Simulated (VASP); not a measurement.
VASP input:

File POSCAR:
```
Nb2C
1
    3.0393700000     0.0000000000     0.0000000000
   -1.5196850000     2.6321710000     0.0000000000
    0.0000000000     0.0000000000    16.4711850000
C Nb
1 2
Direct
  0.0000000000   0.0000000000   0.5000000000
  0.3333330000   0.6666670000   0.5750150000
  0.6666670000   0.3333330000   0.4249850000
```

**INCAR**
```
SYSTEM  =  Nb2C
PREC  =  Accurate; ENCUT  =  400; LREAL  =  .False.
LASPH  =  .True.
EDIFF  =  1E-6; NELM  =  100; ALGO  =  Normal
LMAXMIX  =  4
ISMEAR  =  -1; SIGMA  =  0.1
GGA  =  PE; GGA_COMPAT  =  .False.
MAGMOM  =  9*0.0; LSORBIT  =  .True.; LNONCOLLINEAR  =  .True.
ISIF  =  2
LWAVE  =  .False.; LCHARG  =  .False.; LORBIT  =  11
```

**KPOINTS**
```
Automatic mesh
0
Gamma
12 12 1
0 0 0
```

POTCAR, in this order: C Nb_sv (PBE.64 set). Program: vasp_ncl.

### Question
Translate this PBE+SOC calculation to the unnamed code.

### Answer
One equivalent input (not run):
Unnamed-code input:
```yaml
crystal:
  lattice:
    - [3.0393700, 0.0000000, 0.0000000]
    - [-1.5196850, 2.6321710, 0.0000000]
    - [0.0000000, 0.0000000, 16.4711850]
  atoms:
    - { symbol: C, position: [0.0000000, 0.0000000, 0.5000000] }
    - { symbol: Nb, position: [0.3333330, 0.6666670, 0.5750150] }
    - { symbol: Nb, position: [0.6666670, 0.3333330, 0.4249850] }
kpoints:
  mp_grid: { grid: [12, 12, 1] }
hamiltonian:
  xc: pbe
  pseudopotentials: { kind: paw }
magnetization: { noncollinear: true, spin_orbit: true }
scf:
  occupations: { method: fermi_dirac, width: 0.1 }
  max_iter: 100
output: { forces: true, stress: true, eigenvalues: true }
```
The two are equivalent in intent, not identical: each code has its own PAW files, so the cut-off isn't converted (ENCUT is set for VASP's; basis.ecutwfc is left out, and the unnamed code then takes the one that its files recommend); the unnamed code stops its SCF on the density residual and VASP on the energy change (EDIFF).

The cell is a sheet with vacuum, built from a generated structure.
